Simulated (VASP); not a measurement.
Calculation: PBEsol GGA, VASP's PBE PAW potentials (set 64) (plane waves; VASP 6.6.1). For the alloy's cell: Numerical set-up: 400 eV cut-off, 7×7×2 Γ-centred mesh, tetrahedra with Blöchl corrections, potentials Ga_d Sb Al. The end members used Γ-centred meshes of 8×8×8 (AlSb) and 12×12×12 (GaSb).

```tsv
end member	E (eV/atom)	V (Å³/atom)	gap (eV)
AlSb (zinc blende)	-4.4335	29.34	1.13
GaSb (zinc blende)	-4.0769	28.50	0.02
```

An ordered cell with a fraction 0.75 of the second end member relaxes to

Space group R3m, hexagonal axes (No. 160); a = b = 4.332 Å, c = 42.378 Å, α = β = 90.00°, γ = 120.00°

```
atom  site  symmetry       x       y       z
----  ----  --------  ------  ------  ------
Ga      3a        3m  0.0000  0.0000  0.9997
Ga      3a        3m  0.0000  0.0000  0.2500
Ga      3a        3m  0.0000  0.0000  0.5002
Sb      3a        3m  0.0000  0.0000  0.3124
Sb      3a        3m  0.0000  0.0000  0.5626
Sb      3a        3m  0.0000  0.0000  0.8129
Sb      3a        3m  0.0000  0.0000  0.0622
Al      3a        3m  0.0000  0.0000  0.7499
```
(The calculation used a cell of 8 atoms; values per cell refer to that cell.)

Unless said otherwise, spin-orbit coupling is left out, though it shifts the bands of the heavy elements here.

Task: Estimate the mixing energy, the deviation from a linear volume and the gap.

Result: Its energy is -4.1602 eV/atom, so the mixing energy is 6 meV/atom; the k-meshes of the alloy and the end members aren't matched, so a value this small is uncertain. The volume of 28.70 Å³/atom lies -0.0 % from the linear mean. The gap is 0.18 eV against a linear mean of 0.30 eV, a bowing parameter of 0.6 eV for this ordering. This is for the smallest gap, which is indirect in AlSb but direct in GaSb and the alloy, so it isn't the bowing of the direct gap at Γ.
